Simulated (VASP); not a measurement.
# KNi2H2Rh2S2 (an interface model) in VASP: single point with r2SCAN

Aim: the single point of KNi2H2Rh2S2 (an interface model) with r2SCAN.

Everything below comes from runs of VASP 6.6.1. Logs are shortened: lines on timing, memory, paths and dates and some standing lists are left out, and cuts for length are marked.

## Step 1: The structure

The cell holds a interface, 9 atoms: a = 3.356 Å, b = 3.557 Å, c = 11.009 Å, α = 88.57°, β = 90.52°, γ = 90.44°.

The cell was built by a generator and needn't be a form met in nature.

## Step 2: Single point, r2SCAN

POSCAR reads:

```
KNi2H2Rh2S2
1.0
   -3.3559030000     -0.0126210000      0.0150300000
    0.0135000000      3.5563830000     -0.0444840000
    0.0497940000      0.1377770000    -11.0078500000
H Rh S K Ni
2 2 2 1 2
Direct
    0.7705990000      0.9605600000      0.9527000000
    0.6459540000      0.5353690000      0.7922020000
    0.2504970000      0.9767300000      0.8046270000
    0.3278890000      0.5002380000      0.9440140000
    0.7231720000      0.9354210000      0.6120960000
    0.2640120000      0.4087390000      0.2959250000
    0.8398950000      0.9535650000      0.1251370000
    0.7806750000      0.4390050000      0.4830890000
    0.3252880000      0.9760760000      0.4680730000
```

INCAR.step1 reads:

```
  PREC = Accurate
  ENCUT = 520
  ISMEAR = -5
  SIGMA = 0.0738
  LREAL = F
  LASPH = T
  NELM = 100
  LMAXMIX = 4
  GGA = PE
  ALGO = Normal
  EDIFF = 1E-4
  LWAVE = T
  LCHARG = F
```

INCAR.step2 reads:

```
  PREC = Accurate
  ENCUT = 520
  EDIFF = 1E-6
  ISMEAR = -1
  SIGMA = 0.0738
  LREAL = F
  LASPH = T
  NELM = 100
  ALGO = Normal
  ISIF = 2
  LWAVE = F
  LCHARG = F
  LMAXMIX = 4
  METAGGA = R2SCAN
  LMIXTAU = T
  LORBIT = 11
  ISTART = 1
```

KPOINTS reads:

```
Automatic mesh
0
Gamma
  5 5 2
  0 0 0.5
```

Potentials or basis: VASP PAW PBE potentials, release 64 (H, Rh_pv, S, K_sv, Ni).

Launch:

```console
$ cat potpaw_PBE.64/H/POTCAR potpaw_PBE.64/Rh_pv/POTCAR potpaw_PBE.64/S/POTCAR potpaw_PBE.64/K_sv/POTCAR potpaw_PBE.64/Ni/POTCAR > POTCAR
$ cp INCAR.step1 INCAR
$ mpirun -np 1 vasp_std > vasp.out
$ cp INCAR.step2 INCAR
$ mpirun -np 1 vasp_std > vasp.out
```

OUTCAR:

```text
PREC = Accurate
   ENCUT = 520
   EDIFF = 1E-6
   ISMEAR = -1
   LREAL = F
   LASPH = T
   NELM = 100
   ISIF = 2
   METAGGA = R2SCAN
   LORBIT = 11
   ISTART = 1

 ion  position               nearest neighbor table
   1  0.771  0.961  0.953-   7 1.91
   2  0.646  0.535  0.792-   4 1.99   3 2.07
   3  0.250  0.977  0.805-   2 2.07   4 2.27   4 2.45   5 2.67   5 2.75
   4  0.328  0.500  0.944-   2 1.99   3 2.27   3 2.45   7 3.09   7 3.10   7 3.20   7 3.24
   5  0.723  0.935  0.612-   9 2.07   8 2.27   8 2.30   9 2.58   3 2.67   3 2.75
   6  0.264  0.409  0.296-   9 2.42   8 2.64   8 2.68   9 2.81   7 2.87   7 3.02   7 3.19   7 3.29

   7  0.840  0.954  0.125-   1 1.91   6 2.87   6 3.02   4 3.09   4 3.10   6 3.19   4 3.20   4 3.24
                             6 3.29
   8  0.781  0.439  0.483-   9 2.25   5 2.27   5 2.30   9 2.46   9 2.48   9 2.64   6 2.64   6 2.68

   9  0.325  0.976  0.468-   5 2.07   8 2.25   6 2.42   8 2.46   8 2.48   5 2.58   8 2.64   6 2.81

  LATTYP: Found a triclinic cell.
 ALAT       =    11.0088248041
 B/A-ratio  =     0.3230759760
 C/A-ratio  =     0.3048427465
 COS(alpha) =     0.0076120671
 COS(beta)  =     0.0090482900
 COS(gamma) =     0.0250372788

  Lattice vectors:

 A1 = (   0.0497940000,   0.1377770000, -11.0078500000)
 A2 = (   0.0135000000,   3.5563830000,  -0.0444840000)
 A3 = (   3.3559030000,   0.0126210000,  -0.0150300000)

Analysis of symmetry for initial positions (statically):
=====================================================================
 Subroutine PRICEL returns:
 Original cell was already a primitive cell.

 Routine SETGRP: Setting up the symmetry group for a
 triclinic supercell.

 Subroutine GETGRP returns: Found  1 space group operations
 (whereof  1 operations were pure point group operations)
 out of a pool of  2 trial point group operations.

The static configuration has the point symmetry C_1 .

Analysis of symmetry for dynamics (positions and initial velocities):
=====================================================================
 Subroutine PRICEL returns:
 Original cell was already a primitive cell.

 Routine SETGRP: Setting up the symmetry group for a
 triclinic supercell.

 Subroutine GETGRP returns: Found  1 space group operations
 (whereof  1 operations were pure point group operations)
 out of a pool of  2 trial point group operations.

The dynamic configuration has the point symmetry C_1 .

 Subroutine INISYM returns: Found  1 space group operations
 (whereof  1 operations are pure point group operations),
 and found     1 'primitive' translations
[... 130 lines left out ...]
  Fermi-wavevector in a.u.,A,eV,Ry     =   1.345974  2.543522 24.648930  1.811645
  Thomas-Fermi vector in A             =   2.473843
   LORBIT       =     11    0 simple, 1 ext, 2 COOP (PROOUT), +10 PAW based schemes
   METAGGA = R2SCAN    functional components
   LHFCALC =     F    Hartree Fock is set to
   AEXX    =    0.0000 exact exchange contribution
   IVDW    =     0    specifies the selected vdW correction
   LEPSILON=     F    determine dielectric tensor
   LRPA    =     F    only Hartree local field effects (RPA)
 non-spin polarized calculation
  energy-cutoff  :      520.00
  volume of cell :      131.35
 maximum number of plane-waves:      3554
 NGX is ok and might be reduce to    28
   NGX = 13   NGY = 13   NGZ = 41

 number of electron      73.0000000 magnetization

 Free energy of the ion-electron system (eV)
  ---------------------------------------------------
  ext. energy  EPLUGINS =         0.00000000
  ---------------------------------------------------
  free energy    TOTEN  =       -96.77755882 eV

  energy without entropy =      -96.60157507  energy(sigma->0) =      -96.68956694

 E-fermi :   5.5110     XC(G=0): -11.4282

 val. band max:        5.5100686610   @ k =  -0.2000   0.4000   0.2500
 cond. band min:       5.5315766300   @ k =   0.2000  -0.4000   0.2500
 fundamental gap:      0.0215079689
 Fermi energy:         5.5110206784

 k-point     1 :       0.0000   -0.0000    0.2500
  band No.  band energies     occupation
      1     -42.7216      2.00000
      2     -42.2763      2.00000
      3     -41.9176      2.00000
      4     -41.7346      2.00000
      5     -41.7030      2.00000
      6     -41.5034      2.00000
[... 1093 lines left out ...]
     42       8.5435      0.00000
     43       9.7012      0.00000

 [... further k-points ...]

------------------------ aborting loop because EDIFF is reached ----------------------------------------

  FORCE on cell =-STRESS in cart. coord.  units (eV):
  Direction    XX          YY          ZZ          XY          YZ          ZX
  --------------------------------------------------------------------------------------
  -------------------------------------------------------------------------------------
  Total       -4.9345625      3.2767913     -0.2217686     -0.3828766      1.7506716      5.5172115
  in kB      -60.1896224     39.9688593     -2.7050362     -4.6701608     21.3539222     67.2965189
  external PRESSURE =      -7.6419331 kB  Pullay stress =       0.0000000 kB

 VOLUME and BASIS-vectors are now :
 -----------------------------------------------------------------------------
  energy-cutoff  :      520.00
  volume of cell :      131.35
      direct lattice vectors                 reciprocal lattice vectors
    -3.355903000 -0.012621000  0.015030000    -0.297992557  0.001114491 -0.001334020
     0.013500000  3.556383000 -0.044484000    -0.001041925  0.281232488  0.003515263
     0.049794000  0.137777000-11.007850000    -0.000402665 -0.001134971 -0.090860288

 POSITION                                       TOTAL-FORCE (eV/Angst)
 -----------------------------------------------------------------------------------
     -2.52565      3.53765    -10.51833         0.613249     -0.348129      2.779226
     -2.12108      2.00497     -8.73455         0.944874      0.108676     -0.931454
     -0.78739      3.58132     -8.89690         0.599004      0.953540      2.792519
     -1.04660      1.90496    -10.40889        -1.841489     -1.081192     -0.321407
     -2.38379      3.40192     -6.76860        -0.950124      0.115850     -0.270821
     -0.86575      1.49107     -3.27171        -0.452034      0.212438     -2.674353
     -2.79950      3.39788     -1.40728         0.062244     -0.114675     -3.134015
     -2.58989      1.61798     -5.32557        -0.878917      0.938838      0.055269
     -1.05515      3.53168     -5.19101         1.903193     -0.785346      1.705037
 -----------------------------------------------------------------------------------
    total drift:                               -0.000659      0.006813     -0.003469

  FREE ENERGIE OF THE ION-ELECTRON SYSTEM (eV)
  ---------------------------------------------------
  free  energy   TOTEN  =       -96.7775588170 eV

  energy  without entropy=      -96.6015750665  energy(sigma->0) =      -96.68956694

 total charge

# of ion       s       p       d       tot
------------------------------------------
    1        0.437   0.013   0.000   0.450
    2        0.410   0.014   0.000   0.424
    3        0.315   6.176   7.227  13.718
    4        0.338   6.163   7.361  13.862
    5        1.344   2.265   0.000   3.609
    6        1.340   2.313   0.000   3.654
    7        1.986   5.698   0.082   7.765
    8        0.409   0.440   8.421   9.269
    9        0.445   0.472   8.459   9.376
--------------------------------------------------
tot          7.025  23.552  31.550  62.127
```

OUTCAR.step1:

```text
PREC = Accurate
   ENCUT = 520
   ISMEAR = -5
   LREAL = F
   LASPH = T
[... 1362 lines left out ...]
     -0.86575      1.49107     -3.27171        -0.446226      0.206202     -2.512820
     -2.79950      3.39788     -1.40728         0.053191     -0.102661     -2.985391
     -2.58989      1.61798     -5.32557        -0.888503      1.032184      0.109839
     -1.05515      3.53168     -5.19101         2.003882     -0.895734      1.764547
 -----------------------------------------------------------------------------------
    total drift:                                0.001960      0.001989      0.004448

  FREE ENERGIE OF THE ION-ELECTRON SYSTEM (eV)
  ---------------------------------------------------
  free  energy   TOTEN  =       -37.0077623723 eV

  energy  without entropy=      -37.0077623723  energy(sigma->0) =      -37.00776237
```

OSZICAR.step1:

```text
N       E                     dE             d eps       ncg     rms          rms(c)
DAV:   1     0.765903130892E+03    0.76590E+03   -0.37478E+04  2278   0.183E+03
DAV:   2     0.398102530567E+02   -0.72609E+03   -0.71016E+03  2162   0.503E+02
[... 15 lines left out ...]
DAV:  18    -0.370081057083E+02    0.69869E-03   -0.19077E-03  2636   0.351E-01    0.324E-01
DAV:  19    -0.370084613933E+02   -0.35568E-03   -0.66853E-04  1687   0.167E-01    0.235E-01
DAV:  20    -0.370080273487E+02    0.43404E-03   -0.18291E-04  1180   0.898E-02    0.160E-01
DAV:  21    -0.370079092258E+02    0.11812E-03   -0.25882E-04  1141   0.143E-01    0.103E-01
DAV:  22    -0.370077139826E+02    0.19524E-03   -0.15783E-04  1144   0.687E-02    0.436E-02
DAV:  23    -0.370077623723E+02   -0.48390E-04   -0.63864E-05  1084   0.738E-02
   1 F= -.37007762E+02 E0= -.37007762E+02  d E =0.000000E+00
```

It took 6.1 min on 1 thread of Intel Xeon 6975P-C (Granite Rapids), shared host; peak memory 0.36 GiB.

Results:

```
Free energy                                           : -96.7776 eV
Pressure                                              : -0.8 GPa
Largest force                                         : 3.137 eV/Å
Band gap on the k mesh                                : none (metal or under the smearing width)
Valence electrons inside the program's atomic spheres : H 0.45, 0.42; Rh 13.72, 13.86; S 3.61, 3.65; K 7.76; Ni 9.27, 9.38
```

Forces on the atoms (eV/Å):
```
H    0.613 -0.348  2.779
H    0.945  0.109 -0.931
Rh   0.599  0.954  2.793
Rh  -1.841 -1.081 -0.321
S   -0.950  0.116 -0.271
S   -0.452  0.212 -2.674
K    0.062 -0.115 -3.134
Ni  -0.879  0.939  0.055
Ni   1.903 -0.785  1.705
```

Caveat: the k mesh is coarse (spacing up to 0.37 Å⁻¹), so the values aren't converged; the PAW data sets were made with another functional, which shifts forces and pressure a little; the run has no spin polarisation; tetrahedron occupations give inexact forces and stress in metals. With open d or f shells a metallic result of r2SCAN can be an artefact of self-interaction; +U or a hybrid may open a gap.
